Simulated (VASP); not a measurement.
Method: r2SCAN meta-GGA, VASP's PBE PAW potentials (set 64) (plane waves; VASP).

VASP ran on this input.

### POSCAR
```
O
1
    1.6636409422     0.9605037091     3.7111491493
   -1.6636409422     0.9605037091     3.7111491493
    0.0000000000    -1.9210074182     3.7111491493
O
2
Direct
  0.9450601729   0.9450601729   0.9450601729
  0.0549398271   0.0549398271   0.0549398271
```

KPOINTS_OPT:
```
k-points along high-symmetry lines
8
Line-mode
Reciprocal
  0.000000   0.000000   0.000000 ! GAMMA
  0.500000   0.500000   0.500000 ! T

  0.500000   0.500000   0.500000 ! T
  0.788571   0.211429   0.500000 ! H_2

  0.500000  -0.211428   0.211429 ! H_0
  0.500000   0.000000   0.000000 ! L

  0.500000   0.000000   0.000000 ! L
  0.000000   0.000000   0.000000 ! GAMMA

  0.000000   0.000000   0.000000 ! GAMMA
  0.355714  -0.355714   0.000000 ! S_0

  0.644286   0.000000   0.355714 ! S_2
  0.500000   0.000000   0.500000 ! F

  0.500000   0.000000   0.500000 ! F
  0.000000   0.000000   0.000000 ! GAMMA
```

File KPOINTS:
```
Regular mesh
0
gamma
11 11 11
```

### INCAR
```
SYSTEM = O
PREC = Accurate
ENCUT = 520
EDIFF = 1E-7
NELM = 100
ALGO = Normal
LREAL = .FALSE.
LASPH = .TRUE.
ISMEAR = -5
METAGGA = R2SCAN
LMIXTAU = .TRUE.
ISPIN = 2
LORBIT = 11
LWAVE = .FALSE.
LCHARG = .FALSE.
NEDOS = 601
ISIF = 2
```

POTCAR, in this order: O (PBE.64 set). Program: vasp_std. The INCAR's line for the spin-polarised start is left out here.

Output of the run:

File OSZICAR:
```
       N       E                     dE             d eps       ncg     rms          rms(c)
DAV:   1     0.403974160309E+02    0.40397E+02   -0.57723E+03  6448   0.920E+02
DAV:   2    -0.139877641563E+02   -0.54385E+02   -0.52361E+02  8770   0.193E+02
DAV:   3    -0.162359173922E+02   -0.22482E+01   -0.22171E+01  7934   0.387E+01
DAV:   4    -0.162466845566E+02   -0.10767E-01   -0.10765E-01  6766   0.295E+00
DAV:   5    -0.162467586870E+02   -0.74130E-04   -0.74128E-04  7674   0.216E-01    0.667E+00
DAV:   6    -0.124050089210E+02    0.38417E+01   -0.24314E+00  6989   0.171E+01    0.294E+00
DAV:   7    -0.115446984449E+02    0.86031E+00   -0.42968E-01  6726   0.791E+00    0.163E+00
DAV:   8    -0.124975267905E+02   -0.95283E+00   -0.34060E-01  6436   0.533E+00    0.646E-01
DAV:   9    -0.118800696489E+02    0.61746E+00   -0.12336E-01  6496   0.387E+00    0.294E-01
DAV:  10    -0.118929940289E+02   -0.12924E-01   -0.15468E-02  6436   0.156E+00    0.135E-01
DAV:  11    -0.118898234848E+02    0.31705E-02   -0.50193E-03  6448   0.948E-01    0.485E-02
DAV:  12    -0.118960340927E+02   -0.62106E-02   -0.13532E-03  6505   0.482E-01    0.167E-02
DAV:  13    -0.118963164574E+02   -0.28236E-03   -0.11570E-04  7263   0.130E-01    0.619E-03
DAV:  14    -0.118963125069E+02    0.39506E-05   -0.15231E-05  6481   0.445E-02    0.382E-03
DAV:  15    -0.118963248342E+02   -0.12327E-04   -0.11804E-05  6424   0.455E-02    0.163E-03
DAV:  16    -0.118963277864E+02   -0.29522E-05   -0.12288E-06  6499   0.148E-02    0.897E-04
DAV:  17    -0.118963278161E+02   -0.29727E-07   -0.11921E-07  7011   0.433E-03
   1 F= -.11896328E+02 E0= -.11896328E+02  d E =0.000000E+00  mag=     2.0000
       N       E                     dE             ncg
```

**OUTCAR**
```
------------------------ aborting loop because EDIFF is reached ----------------------------------------
  FORCE on cell =-STRESS in cart. coord.  units (eV):
  Direction    XX          YY          ZZ          XY          YZ          ZX
  --------------------------------------------------------------------------------------
  Total       -0.0085688     -0.0085688     -0.0016967      0.0000000      0.0000000      0.0000000
  in kB       -0.3858462     -0.3858463     -0.0764017      0.0000000      0.0000000      0.0000000
  external PRESSURE =      -0.2826981 kB  Pullay stress =       0.0000000 kB
  volume of cell :       35.58
      direct lattice vectors                 reciprocal lattice vectors
     1.663640942  0.960503709  3.711149149     0.300545621  0.173520066  0.089819439
    -1.663640942  0.960503709  3.711149149    -0.300545621  0.173520066  0.089819439
     0.000000000 -1.921007418  3.711149149     0.000000000 -0.347040131  0.089819439
 POSITION                                       TOTAL-FORCE (eV/Angst)
 -----------------------------------------------------------------------------------
      0.00000      0.00000     10.52178         0.000000      0.000000     -0.007931
      0.00000      0.00000      0.61167         0.000000     -0.000000      0.007931
 -----------------------------------------------------------------------------------
    total drift:                               -0.000000     -0.000000      0.000000
  FREE ENERGIE OF THE ION-ELECTRON SYSTEM (eV)
  ---------------------------------------------------
  free  energy   TOTEN  =       -11.8963278161 eV

  energy  without entropy=      -11.8963278161  energy(sigma->0) =      -11.89632782

 total charge

# of ion       s       p       d       tot
------------------------------------------
    1        1.616   3.299   0.000   4.915
    2        1.616   3.299   0.000   4.915
--------------------------------------------------
tot          3.231   6.599   0.000   9.830

 magnetization (x)

# of ion       s       p       d       tot
------------------------------------------
    1        0.015   0.818   0.000   0.833
    2        0.015   0.818   0.000   0.833
--------------------------------------------------
tot          0.030   1.637   0.000   1.666
```
(Selected blocks of OUTCAR.)

The run has a spin-polarised start. Other spin orders were not tried in this run.

The structure comes from a computed database's O entry (R-3m); how it stands against other phases isn't given here. It was relaxed first.
